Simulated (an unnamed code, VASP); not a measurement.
# GeH in two plane-wave programs

Aim: how closely do two programs agree when they are given the same cell, functional and k mesh? Of the first pair: The structure shown is the start of the unnamed-code relaxation below; VASP solves that cell, so the two are compared at the walk's first step.

Method: plane waves, with VASP 6.6.1 beside it; LDA, in the unnamed code.

**1. Starting point**

The cell holds 4 atoms: 2 Ge and 2 H. Its edges and angles: a = 3.919 Å, b = 3.919 Å, c = 34.800 Å, α = 90.0°, β = 90.0°, γ = 120.0°. It derives from Ge1H1. Vacuum lies along c.

**2. The unnamed code: relaxation, LDA**

The unnamed code runs on its PAW soft_1 files.

The two programs are compared at the cell with which this relaxation starts, whose forces are those of its first step.

input.yaml

```yaml
crystal:
  lattice:
    - [3.9192, 0.0, 0.0]
    - [-1.9596, 3.3941267625, 0.0]
    - [0.0, 0.0, 34.8]
  atoms:
    - { symbol: Ge, position: [0.3333333333, 0.6666666667, 0.5114942529] }
    - { symbol: Ge, position: [0.6666666667, 0.3333333333, 0.4885057471] }
    - { symbol: H, position: [0.3333333333, 0.6666666667, 0.5543936782] }
    - { symbol: H, position: [0.6666666667, 0.3333333333, 0.4456063218] }
  periodic: [true, true, false]
kpoints:
  mp_grid: { grid: [6, 6, 1] }
hamiltonian:
  xc: lda
  pseudopotentials: { kind: paw, paw: { folder: soft_1 }, xc_functional: pbe }
scf:
  occupations: { method: fermi_dirac, width: 0.02 }
relax:
  f_tol: 0.01
  max_steps: 100
  cell: {}
output:
  write_density: true
  write_potential: true
  elf: true
  volumetric_format: npy
```

The run is started by

```sh
dft run input.yaml --threads 2 --pin off --max-ram 73728MiB --backend cuda --events-out ev --progress --plain --runs-dir out --devices 1 --max-vram 13GiB
```

Numbers of over 12 decimals in the logs are rounded to 6 here.

The program printed:

```text
GPUs: using 1 of 1 available (devices: 1).
Engine: dft, x86_64-unknown-linux-gnu
Pseudopotentials: kind: paw
Pseudopotential: Ge, paw, valence charge 14, recommended cutoff 420 eV (normal), soft_1/Ge.paw
Pseudopotential: H, paw, valence charge 1, recommended cutoff 420 eV (normal), soft_1/H.paw
Functional definition: SPW92
  exchange = slater_x
  correlation = pw_c
device memory: the entry about to start is reckoned to put 2.0 GiB on a device that reports 42.3 GiB free (of which the cap on the GPU budget leaves the run 13.0 GiB)
GPU FFT provider: cuFFT
GPU libraries: cuBLAS 13.8.2, cuFFT 12.4.0, cuSOLVER 12.3.4
Crystal: 4 atoms, lattice volume = 462.919 Å³
Basis set: ecut = 420 eV, 9189 PW (Γ)
Bands: 19, of which v1, the nominal top of the filled ones, is band 15 counted from 1 (14 counted from 0)
Symmetry: 12 space group operations
Space group: P-3m1 (ITA 164), of the structure as read, at distance tolerance 7.7e-5 Å
k-points: 7 of 36
Non-local potential: Ge, projectors of the file, l = 0: 2, l = 1: 2, l = 2: 3, l = 3: 1
Non-local potential: H, projectors of the file, l = 0: 2, l = 1: 1
PAW form: soft (Blöchl's): semilocal exchange-correlation on the pseudo side does not see the compensation charge
PAW frozen core: Ge, regenerated for the run's functional, and the local potential with it (the file was generated under x = pbe(κ = 0.804, μ = 0.219515), c = pbe(β = 0.066725))
PAW one-centre angular grid: Ge, 590 points (default); XC on 64 Gauss nodes
PAW one-centre angular grid: H, 110 points (default); XC on 64 Gauss nodes
Initial density: superposition of atomic densities (neutral atoms: chi_scale 0, normalization atom)
Initial wavefunctions: pseudopotential atomic-orbital guess
GPU buffer pool allocated for 174960 grid points (all kernels)
GPU transforms: local potential and band sums: pruned to the plane-wave sphere, on 25×27×240
Functional: x = slater, c = lda
SCF iter   1: F=—  HF=-8462.694797 eV  |F-HF|=—  |Δ(HF+E_count)|=         —  Δρ=2.07e-2  dr2=1.86e0  ethr=3.10e-3  ⟨swp⟩=10.4  Hψ=897  notcnv=0
preconditioner: auto → Resta (q_TF=auto, 1.729 Å⁻¹)  ε∞=1.3  [insulator: Δε(μ)=1.607 eV  Ē_g=9.965 eV  σ=0.020 eV  W_gap=1.00  n_scr=18 (ndim 8)  ℏωp=5.5 eV  f_vac=0.812  D(μ)=0.00/eV (n_scr^D=0)  ε∞_Penn≈1.3  vacuum switching on, ρ_ref=7.2e-3 e/Å³]
SCF iter   2: F=—  HF=-8462.102100 eV  |F-HF|=—  |Δ(HF+E_count)|=   5.93e-1  Δρ=8.54e-3  dr2=2.98e-1  ethr=3.10e-3  ⟨swp⟩=3.4  Hψ=276  notcnv=0
SCF iter   3: F=—  HF=-8461.997096 eV  |F-HF|=—  |Δ(HF+E_count)|=   1.05e-1  Δρ=1.13e-3  dr2=2.26e-3  ethr=9.94e-4  ⟨swp⟩=4.0  Hψ=271  notcnv=0
SCF iter   4: F=—  HF=-8461.995735 eV  |F-HF|=—  |Δ(HF+E_count)|=   1.36e-3  Δρ=3.14e-4  dr2=2.50e-4  ethr=7.52e-6  ⟨swp⟩=3.3  Hψ=322  notcnv=0
SCF iter   5: F=—  HF=-8461.995703 eV  |F-HF|=—  |Δ(HF+E_count)|=   3.19e-5  Δρ=1.19e-4  dr2=4.29e-5  ethr=8.35e-7  ⟨swp⟩=2.1  Hψ=234  notcnv=0
SCF iter   6: F=—  HF=-8461.995763 eV  |F-HF|=—  |Δ(HF+E_count)|=   5.99e-5  Δρ=2.52e-5  dr2=2.99e-6  ethr=1.43e-7  ⟨swp⟩=2.0  Hψ=238  notcnv=0
SCF iter   7: F=—  HF=-8461.995761 eV  |F-HF|=—  |Δ(HF+E_count)|=   1.56e-6  Δρ=5.93e-6  dr2=1.16e-7  ethr=9.97e-9  ⟨swp⟩=2.3  Hψ=240  notcnv=0
SCF iter   8: F=-8461.995761 eV  HF=-8461.995761 eV  |F-HF|=1.44e-9  |Δ(HF+E_count)|=   4.34e-8  Δρ=7.65e-7  dr2=3.91e-9  ethr=3.33e-10  ⟨swp⟩=11.4  Hψ=1133  notcnv=0
SCF 1 converged in 8 iterations: F = -8461.995761 eV  dr2 = 3.91e-9
  Residual-converged pass: ⟨swp⟩=1.0  Hψ=161  notcnv=0  max |occ|·‖R‖ = 6.7e-9 eV (tolerance 1.0e-8 eV)  dr2=3.91e-9  dr2_onsite=3.85e-10  max |Δocc| = 1.6e-25
  greatest PAW one-centre occupation: 0.998 electrons in one spin orbital (limit 2), on the Ge atom at site 1 (counted from 0), in its partial waves of l = 2
relax step   1: F+E_penalty+E_count = -8461.99576128 eV  Δ(F+E_penalty+E_count) = +0.000e0 eV  max|allowed force component| = 1.086e0 eV/Å  Δτ_max = 0.0000 Å  P = +0.410 N/m  Ω = 462.919 Å³  fix = [c, alpha, beta]  reactions: c +0.000 N/m  (8 SCF iters, dr2 threshold 1.00e-7 eV, accepted)
[...]
relax step   5: F+E_penalty+E_count = -8462.04515889 eV  Δ(F+E_penalty+E_count) = -2.076e-5 eV  max|allowed force component| = 4.125e-4 eV/Å  Δτ_max = 0.0005 Å  P = +0.008 N/m  Ω = 473.950 Å³  energy of the carried Pulay correction = -7.244e-4 eV  fix = [c, alpha, beta]  reactions: c +0.000 N/m  (4 SCF iters, dr2 threshold 1.95e-8 eV, accepted)
[...]
relax step   6: F+E_penalty+E_count = -8462.04591317 eV  Δ(F+E_penalty+E_count) = -7.543e-4 eV  max|allowed force component| = 6.782e-4 eV/Å  Δτ_max = 0.0000 Å  P = +0.011 N/m  Ω = 473.950 Å³  fix = [c, alpha, beta]  reactions: c +0.000 N/m  stress off target by 1.13e-2 N/m on what of the cell is left free  SCF on the basis re-selected at this cell (its energy is not comparable with the rows above)  (6 SCF iters)
basis re-selected at this cell: Δ(F+E_penalty+E_count) = -7.543e-4 eV, ΔP = +0.004 N/m vs the last step (what re-selecting the basis moved, of the pressure what is left beyond the Pulay correction that the steps carried, after the strain that the cell walked since its last selection, with what the two solves' SCF thresholds leave and, on support functions, any second-order correction that the steps lacked; it is no m [...]
WARN: The output density's exchange-correlation potential varies sharply where the density is thin. Do not read a vacuum level from v_tot or v_xc, or from such a field of the output density. On a cell that repeats whose density bears no net charge and no dipole along the vacuum's axis use v_es (v_loc + v_h of the components); under efield.dipole_correction with no amplitude use v_es + v_field, which holds any externa [...]
SCF converged after 6 iterations
Free energy (F): -8462.045913 eV
Harris-Foulkes:  -8462.045913 eV  (|F-HF|=2.56e-9)
Internal energy: -8462.045913 eV  (E = F + TS)
E sigma→0 (E₀):  -8462.045913 eV
Fermi energy:    -4.337946 eV
--- Per-component energies (eV) ---
  E_band       = -679.963319
  E_kinetic    = 212.011321
  E_local      = -51460.065011  (includes V_loc(G=0)·N_el)
  E_nonlocal   = 445.410804
  E_hartree    = 25435.762855
  E_xc         = -158.965344
  E_vxc        = -152.414003  (∫ρ·V_xc dr)
  E_paw        = -3872.580832  (= ΣΔE_a)
  E_vpaw       = -596.430471  (= ΣTr[D̂ρ^β])
  E_aug_tail   = -0.001776  (compensation charges beyond the density's cutoff)
  E_ewald      = 20932.565418
  E_core_change = 3.816653  (= ΣΔE_core)
  E_smearing   = -0.000000  (= −TS)
  E_closure    = -0.000000  (closes the sum)
  Σ components = -8462.045913   (vs F -8462.045913, Δ=0.00e0)
--- Forces (eV/Å), atoms counted from 1 ---
  atom   1  Ge     0.00000000    -0.00000000     0.00002551
  atom   2  Ge    -0.00000000     0.00000000    -0.00002551
  atom   3  H      0.00000000     0.00000000    -0.00067817
  atom   4  H     -0.00000000    -0.00000000     0.00067817
  max |Σ_I F_I| component: 1.08e-19 eV/Å
--- 2D stress c σ (N/m, compression-positive) ---
        0.011294      -0.000000      -0.000000
       -0.000000       0.011294      -0.000000
       -0.000000      -0.000000       0.000000
  P = ½ c Tr σ = 0.0113 N/m
--- Band table (eV; the first three rows and the last of 7) ---
  k-point 0: bands = [... 11 lower, -11.3064, -7.4315, -4.9676, -4.9676, -3.7222, -1.2116, -0.7593, -0.7593]
  k-point 1: bands = [... 11 lower, -11.3243, -7.4560, -7.0755, -5.5282, -2.4608, -0.9455 (-0.9455°), -0.7859, 0.1166]
  k-point 2: bands = [... 11 lower, -11.8933, -8.5834, -7.5758, -6.2953, -2.9227, -0.8567, -0.3583, 0.6573]
  k-point 6: bands = [... 11 lower, -13.5661, -8.4889, -8.0654, -8.0654, -0.8848, -0.4355, -0.4355, 2.0943]
  ° read free of the cell's end (the report's vacuum.weakly_bound_levels)
--- Relaxed structure (5 steps of the walk, 5 accepted, 1 SCFs on fresh bases) ---
  F+E_penalty+E_count = -8462.04591317 eV   max|allowed force component| = 6.782e-4 eV/Å   (the final SCF, on the basis selected at the relaxed cell)
  cell:  # Å, volume = 473.9501 Å³
    - [3.965622, 0.0, 0]
    - [-1.982811, 3.434330, 0]
    - [0, 0, 34.8]
  atoms:
    - { symbol: Ge, position: [0.333333, 0.666667, 0.510497] }
    - { symbol: Ge, position: [0.666667, 0.333333, 0.489503] }
    - { symbol: H, position: [0.333333, 0.666667, 0.554769] }
    - { symbol: H, position: [0.666667, 0.333333, 0.445231] }
```

Elapsed: 11 s, on 1 × NVIDIA H100 80GB HBM3 (shared by up to 6 runs) with 2 threads of AMD EPYC 7R13 (Zen 3), shared host; peak memory 1 GiB.

The column dr2 measures how far the density is from self-consistency, as an energy; F and HF (Harris–Foulkes) agree once it is small.

**3. VASP: single point, LDA, start cell, pair 1**

The same cell, functional (in two slightly different forms), mesh and smearing now go to VASP, with its own data sets.

Lines of VASP's logs that name or quote its potential files are left out.

INCAR

```
SYSTEM = GeH
PREC = Accurate
ENCUT = 410
EDIFF = 1E-06
NELM = 120
ISMEAR = -1
SIGMA = 0.02
LREAL = .FALSE.
ALGO = Normal
GGA = CA
NBANDS = 21
LORBIT = 11
LWAVE = .FALSE.
LCHARG = .FALSE.
ISIF = 2
LDIPOL = .TRUE.
IDIPOL = 3
DIPOL = 0.5 0.5 0.5
LVHAR = .TRUE.
LASPH = .TRUE.
GGA_COMPAT = .FALSE.
EFERMI = MIDGAP
NELMDL = -8
```

POSCAR

```
GeH
1.0
    3.9192000000      0.0000000000      0.0000000000
   -1.9596000000      3.3941270000      0.0000000000
    0.0000000000      0.0000000000     34.8000000000
Ge H
2 2
Direct
    0.3333332842      0.6666665685      0.5114942529
    0.6666667158      0.3333334315      0.4885057471
    0.3333332842      0.6666665685      0.5543936782
    0.6666667158      0.3333334315      0.4456063218
```

KPOINTS

```
Automatic mesh
0
Gamma
6 6 1
0 0 0
```

PAW data sets: Ge_d and H (LDA family, release 64).

The run is started by

```sh
mpirun -np 1 vasp_std
```

The program printed:

```text
[banner, memory and clock lines left out]
running    1 mpi-ranks, on    1 nodes
 distrk:  each k-point on    1 cores,    1 groups
 distr:  one band on    1 cores,    1 groups

 POSCAR found type information on POSCAR GeH
 POSCAR found :  2 types and       4 ions
 LDA part: xc-table for (Slater(with rela. corr.)+CA(PZ))
 , standard interpolation
 POSCAR, INCAR and KPOINTS ok, starting setup
 FFT: planning ... GRIDC
 FFT: planning ... GRID_SOFT
 FFT: planning ... GRID
 WAVECAR not read
 entering main loop
       N       E                     dE             d eps       ncg     rms          rms(c)
DAV:   1     0.159737310297E+03    0.15974E+03   -0.13181E+04   358   0.111E+03
DAV:   2    -0.257127300004E+00   -0.15999E+03   -0.15642E+03   430   0.245E+02
DAV:   3    -0.167424806013E+02   -0.16485E+02   -0.16429E+02   370   0.103E+02
DAV:   4    -0.174618441411E+02   -0.71936E+00   -0.71910E+00   381   0.261E+01
DAV:   5    -0.175004107982E+02   -0.38567E-01   -0.38566E-01   424   0.569E+00
DAV:   6    -0.175011421104E+02   -0.73131E-03   -0.73131E-03   410   0.649E-01
DAV:   7    -0.175011729309E+02   -0.30821E-04   -0.30821E-04   448   0.143E-01
DAV:   8    -0.175011736994E+02   -0.76844E-06   -0.76832E-06   386   0.205E-02    0.563E+00
DAV:   9    -0.169416231036E+02    0.55955E+00   -0.22578E-01   366   0.344E+00    0.313E+00
DAV:  10    -0.166723631569E+02    0.26926E+00   -0.54012E-01   357   0.451E+00    0.398E-01
DAV:  11    -0.166654196821E+02    0.69435E-02   -0.51227E-02   371   0.219E+00    0.215E-01
DAV:  12    -0.166631726959E+02    0.22470E-02   -0.49982E-03   378   0.536E-01    0.122E-01
DAV:  13    -0.166618661389E+02    0.13066E-02   -0.14016E-03   403   0.265E-01    0.492E-02
DAV:  14    -0.166618718556E+02   -0.57166E-05   -0.83869E-04   426   0.144E-01    0.424E-02
[...]
DAV:  18    -0.166639812136E+02   -0.19103E-03   -0.36484E-05   312   0.280E-02    0.129E-02
DAV:  19    -0.166641378457E+02   -0.15663E-03   -0.12789E-05   315   0.270E-02    0.510E-03
DAV:  20    -0.166642556902E+02   -0.11784E-03   -0.92393E-06   278   0.130E-02    0.447E-03
DAV:  21    -0.166642957134E+02   -0.40023E-04   -0.23084E-06   282   0.858E-03    0.201E-03
DAV:  22    -0.166643105425E+02   -0.14829E-04   -0.58025E-07   300   0.510E-03    0.850E-04
DAV:  23    -0.166643176077E+02   -0.70652E-05   -0.99992E-08   284   0.205E-03    0.834E-04
DAV:  24    -0.166643208223E+02   -0.32146E-05   -0.91475E-08   254   0.152E-03    0.219E-04
DAV:  25    -0.166643214819E+02   -0.65957E-06   -0.80856E-09   269   0.873E-04
   1 F= -.16664321E+02 E0= -.16664321E+02  d E =-.428661E-17
```

[end of part 1 of 2]

[Lines on the potential files, build, host, timing and source positions are cut from VASP's logs without a mark.]

[Logs are printed without paths, hosts, clocks, repeated set-up lines and the standing remarks that a program may print on its own settings, such as how far it seeks lower states.]

[Hosts, paths, dates, database ids (printed as entryN), source tags and the programs' standing remarks are cut or masked in the printed files.]

[VASP runs that did not converge can be left out without a line of their own.]
